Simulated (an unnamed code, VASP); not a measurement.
# Cross-check of Be2TeO (CuAu-ordered zincblende type (invented)) between VASP and the unnamed code, part 2 of 2

Wanted: the spread between two codes on one cell, functional and k mesh. The cell is generated by rule, not measured, and may not be a known phase. The cell is taken from a series of runs on this material, whose earlier steps may have relaxed, scaled, displaced or heated it; both programs get it as it stands.

VASP 6.6.1 and the unnamed code.

So far: Set-up; VASP: relaxation of cell and atoms, PBEsol.

## Step 3: unnamed code: relaxation of cell and atoms, PBEsol

Level of this step: the unnamed code beside VASP: Kohn-Sham DFT, plane waves, PBEsol (unnamed code).

The unnamed code runs on its default PAW (the set named soft_2) files.

The same cell, functional, mesh and smearing now go to the unnamed code, which takes its cutoff from its data sets.

The input, input.yaml:

```yaml
crystal:
  lattice:
    - [3.35498, 0.0, 0.0]
    - [0.0, 3.35498, 0.0]
    - [0.0, 0.0, 4.74466]
  atoms:
    - { symbol: O, position: [0.0, 0.0, 0.0] }
    - { symbol: Te, position: [0.5, 0.5, 0.5] }
    - { symbol: Be, position: [0.0, 0.5, 0.25] }
    - { symbol: Be, position: [0.5, 0.0, 0.75] }
kpoints:
  mp_grid: { grid: [6, 6, 4] }
hamiltonian:
  xc: pbesol
scf:
  occupations: { method: gaussian, width: 0.1 }
output:
  forces: true
  stress: true
  eigenvalues: true
relax:
  adjacent_minimum: "off"
  f_tol: 0.05
  max_steps: 80
  cell: { stress_tol: 0.5 }
```

Command:

```bash
$ dft run input.yaml --threads 2 --pin off --max-ram 5120MiB --backend cpu --events-out ev --progress --plain --runs-dir out
```

Numbers of over 12 decimals in the logs are rounded to 6 here.

The log of the run:

```text
The last accepted step is kept in <dir> (removed where the run ends without a failure and the disk answers)
Engine: dft, x86_64-unknown-linux-gnu
Pseudopotentials: kind: paw
Pseudopotential: O, paw, valence charge 6, recommended cutoff 420 eV (normal), O.paw
Pseudopotential: Te, paw, valence charge 16, recommended cutoff 420 eV (normal), Te.paw
Pseudopotential: Be, paw, valence charge 2, recommended cutoff 420 eV (normal), Be.paw
Functional definition: PBEsol
  exchange = pbesol_x
  correlation = pbesol_c
Crystal: 4 atoms, lattice volume = 53.405 Å³
Basis set: ecut = 420 eV, 1055 PW (Γ), exchange–correlation on 48×48×64 points (8 copies of the dense FFT grid, shifted against one another)
Bands: 17, of which v1, the nominal top of the filled ones, is band 13 counted from 1 (12 counted from 0)
Symmetry: 8 space group operations
Space group: P-4m2 (ITA 115), of the structure as read, at distance tolerance 3.8e-5 Å
k-points: 30 of 144 (time reversal used)
Non-local potential: O, projectors of the file, l = 0: 2, l = 1: 2, l = 2: 1
Non-local potential: Te, projectors of the file, l = 0: 2, l = 1: 2, l = 2: 2, l = 3: 2
Non-local potential: Be, projectors of the file, l = 0: 2, l = 1: 2, l = 2: 1
PAW form: soft (Blöchl's): semilocal exchange-correlation on the pseudo side does not see the compensation charge
PAW frozen core: O, regenerated for the run's functional, and the local potential with it (the file was generated under x = pbe(κ = 0.804, μ = 0.219515), c = pbe(β = 0.066725))
PAW frozen core: Te, regenerated for the run's functional, and the local potential with it (the file was generated under x = pbe(κ = 0.804, μ = 0.219515), c = pbe(β = 0.066725))
PAW frozen core: Be, regenerated for the run's functional, and the local potential with it (the file was generated under x = pbe(κ = 0.804, μ = 0.219515), c = pbe(β = 0.066725))
PAW one-centre angular grid: O, 110 points (default); XC on 64 Gauss nodes
PAW one-centre angular grid: Te, 590 points (default); XC on 64 Gauss nodes
PAW one-centre angular grid: Be, 110 points (default); XC on 64 Gauss nodes
Initial density: superposition of atomic densities (neutral atoms: chi_scale 0, normalization atom), corrected by the library's trained network
Initial wavefunctions: pseudopotential atomic-orbital guess
Functional: x = pbesol(κ = 0.804, μ = 0.123457), c = pbesol(β = 0.046)
SCF iter   1: F=—  HF=-7641.284743 eV  |F-HF|=—  |Δ(HF+E_count)|=         —  Δρ=7.24e-3  dr2=2.08e-2  ethr=1.77e-3  ⟨swp⟩=5.9  Hψ=2949  notcnv=0
preconditioner: auto → none  [insulator: Δε(μ)=0.914 eV  Ē_g=11.321 eV  σ=0.100 eV  W_gap=1.00  n_scr=14 (ndim 8)  ℏωp=20.3 eV  f_vac=0.000  D(μ)=0.00/eV (n_scr^D=0)  ε∞_Penn≈4.2]
SCF iter   2: F=—  HF=-7641.279174 eV  |F-HF|=—  |Δ(HF+E_count)|=   5.57e-3  Δρ=2.42e-3  dr2=2.66e-3  ethr=8.02e-5  ⟨swp⟩=2.0  Hψ=863  notcnv=0
SCF iter   3: F=—  HF=-7641.278663 eV  |F-HF|=—  |Δ(HF+E_count)|=   5.10e-4  Δρ=5.44e-4  dr2=9.26e-5  ethr=1.02e-5  ⟨swp⟩=2.0  Hψ=728  notcnv=0
SCF iter   4: F=—  HF=-7641.278602 eV  |F-HF|=—  |Δ(HF+E_count)|=   6.13e-5  Δρ=1.46e-4  dr2=5.44e-6  ethr=3.56e-7  ⟨swp⟩=2.0  Hψ=725  notcnv=0
SCF iter   5: F=—  HF=-7641.278602 eV  |F-HF|=—  |Δ(HF+E_count)|=   2.15e-7  Δρ=3.93e-5  dr2=5.29e-7  ethr=2.09e-8  ⟨swp⟩=2.2  Hψ=788  notcnv=0
SCF iter   6: F=-7641.278602 eV  HF=-7641.278602 eV  |F-HF|=6.09e-9  |Δ(HF+E_count)|=   8.75e-9  Δρ=5.70e-6  dr2=8.73e-9  ethr=3.85e-10  ⟨swp⟩=6.8  Hψ=2505  notcnv=0
SCF 1 converged in 6 iterations: F = -7641.278602 eV  dr2 = 8.73e-9
  greatest PAW one-centre occupation: 0.999 electrons in one spin orbital (limit 2), on the Te atom at site 1 (counted from 0), in its partial waves of l = 2
relax step   1: F+E_penalty+E_count = -7641.27860188 eV  Δ(F+E_penalty+E_count) = +0.000e0 eV  max|allowed force component| = 6.551e0 eV/Å  Δτ_max = 0.0000 Å  P = +20.551 GPa  Ω = 53.405 Å³  (6 SCF iters, dr2 threshold 1.00e-7 eV, accepted)
[...]
relax step   5: F+E_penalty+E_count = -7644.14231225 eV  Δ(F+E_penalty+E_count) = -2.109e-2 eV  max|allowed force component| = 9.274e-2 eV/Å  Δτ_max = 0.0451 Å  P = +0.261 GPa  Ω = 52.851 Å³  energy of the carried Pulay correction = +9.071e-4 eV  (6 SCF iters, dr2 threshold 4.00e-7 eV, accepted)
[...]
relax step   6: F+E_penalty+E_count = -7644.14354270 eV  Δ(F+E_penalty+E_count) = -1.230e-3 eV  max|allowed force component| = 2.081e-2 eV/Å  Δτ_max = 0.0176 Å  P = -0.139 GPa  Ω = 52.911 Å³  energy of the carried Pulay correction = +8.086e-4 eV  (6 SCF iters, dr2 threshold 4.00e-7 eV, accepted)
[...]
relax step   7: F+E_penalty+E_count = -7644.14267749 eV  Δ(F+E_penalty+E_count) = +8.652e-4 eV  max|allowed force component| = 2.092e-2 eV/Å  Δτ_max = 0.0000 Å  P = -0.160 GPa  Ω = 52.911 Å³  stress off target by 2.53e-1 GPa  SCF on the basis re-selected at this cell (its energy is not comparable with the rows above)  (6 SCF iters)
basis re-selected at this cell: Δ(F+E_penalty+E_count) = +8.652e-4 eV, ΔP = -0.021 GPa vs the last step (what re-selecting the basis moved, of the pressure what is left beyond the Pulay correction that the steps carried, after the strain that the cell walked since its last selection, with what the two solves' SCF thresholds leave and, on support functions, any second-order correction that the steps lacked; it is no m [...]
SCF converged after 6 iterations
Free energy (F): -7644.142677 eV
Harris-Foulkes:  -7644.142677 eV  (|F-HF|=1.82e-12)
Internal energy: -7644.137895 eV  (E = F + TS)
E sigma→0 (E₀):  -7644.140286 eV
Entropy (-TS):   -0.004782 eV (-1.196 meV/atom)
Fermi energy:    10.183622 eV
--- Per-component energies (eV) ---
  E_band       = -231.864137
  E_kinetic    = 396.365218
  E_local      = -1549.383422  (includes V_loc(G=0)·N_el)
  E_nonlocal   = -250.773396
  E_hartree    = 915.438918
  E_xc         = -235.654661
  E_vxc        = -239.722693  (∫ρ·V_xc dr)
  E_paw        = -4851.703992  (= ΣΔE_a)
  E_vpaw       = -419.229921  (= ΣTr[D̂ρ^β])
  E_aug_tail   = 0.002234  (compensation charges beyond the density's cutoff)
  E_ewald      = -2068.857960
  E_core_change = 0.429166  (= ΣΔE_core)
  E_smearing   = -0.004782  (= −TS)
  E_closure    = -0.000000  (closes the sum)
  Σ components = -7644.142677   (vs F -7644.142677, Δ=0.00e0)
--- Forces (eV/Å), atoms counted from 1 ---
  atom   1  O     -0.00000000    -0.00000000    -0.00000000
  atom   2  Te    -0.00000000    -0.00000000    -0.00000000
  atom   3  Be    -0.00000000    -0.00000000     0.02092140
  atom   4  Be    -0.00000000    -0.00000000    -0.02092140
  max |Σ_I F_I| component: 3.47e-16 eV/Å
--- Stress (GPa, compression-positive) ---
       -0.113129       0.000000       0.000000
        0.000000      -0.113129       0.000000
        0.000000       0.000000      -0.252944
  P = ⅓ Tr σ = -0.1597 GPa (-1.597 kbar)
--- Band table (eV; the first three rows and the last of 30) ---
  k-point 0: bands = [... 9 lower, 3.3852, 7.7196, 8.9439, 9.9338, 9.9338, 13.6888, 15.4276, 15.8980]
  k-point 1: bands = [... 9 lower, 3.4422, 6.3751, 9.7327, 9.7327, 10.4891, 14.0021, 15.7163, 15.7163]
  k-point 2: bands = [... 9 lower, 3.8487, 5.3687, 9.5349, 9.5349, 11.5365, 15.3969, 15.5252, 15.5978]
  k-point 29: bands = [... 9 lower, 4.4511, 4.5670, 4.7915, 4.7915, 13.6282, 14.1456, 14.1456, 16.1588]
--- Relaxed structure (6 steps of the walk, 6 accepted, 1 SCFs on fresh bases) ---
  F+E_penalty+E_count = -7644.14267749 eV   max|allowed force component| = 2.092e-2 eV/Å   (the final SCF, on the basis selected at the relaxed cell)
  cell:  # Å, volume = 52.9112 Å³
    - [3.377559, 0, 3.97116617582311e-18]
    - [0, 3.377559, 0]
    - [5.616079174177155e-18, 0, 4.638114]
  atoms:
    - { symbol: O, position: [0, 0, 3.6561597163480767e-19] }
    - { symbol: Te, position: [0.500000, 0.500000, 0.5] }
    - { symbol: Be, position: [4.394955611603331e-18, 0.500000, 0.138033] }
    - { symbol: Be, position: [0.500000, 0, 0.861967] }
```

Wall time 13 s (2 threads of Intel Xeon Platinum 8259CL at 2.50GHz (Skylake/Cascade Lake), shared host); peak memory 0.42 GiB.

## Step 4: Side by side

Known differences besides the potentials themselves: the data sets hold 26 valence electrons in the unnamed code (on its default PAW (the set named soft_2) files) and 16 in VASP; the cutoff is 420 eV in the unnamed code and 600 eV in VASP; the unnamed code makes its cores anew for this functional, VASP keeps those of its PBE data sets; the unnamed code adds a Pulay correction to the stress that steers its cell, VASP none. Total energies have different zeros and are not compared.

Compared:

```tsv
quantity	unnamed code	VASP	difference
volume (Å³)	52.91	53.01	-0.19 %
edge a after relaxation, in the typed setting (Å)	3.378	3.384	-0.20 %
edge c after relaxation, in the typed setting (Å)	4.638	4.629	+0.20 %
```

## Step 5: Results

```
difference in edge c after relaxation, in the typed setting (relaxation of cell and atoms, PBEsol) : 0.20 %
```

In words: The difference in edge c after relaxation, in the typed setting is 0.20 % (relaxation of cell and atoms, PBEsol), within the 1.2 % picked in this series as the mark of a large difference, as far as the stopping tolerances let one tell. The data sets hold unlike numbers of valence electrons (26 in the unnamed code and 16 in VASP), so part of the differences may come from the potentials. Such differences can come from data sets, numerical settings and the points named under the comparisons, not from the functional's error against experiment.

[Lines on the potential files, build, host, timing and source positions are cut from VASP's logs without a mark.]

[Logs are printed without paths, hosts, clocks, repeated set-up lines and the standing remarks that a program may print on its own settings, such as how far it seeks lower states.]

[Hosts, paths, dates, database ids (printed as entryN), source tags and the programs' standing remarks are cut or masked in the printed files.]

[VASP runs that did not converge can be left out without a line of their own.]
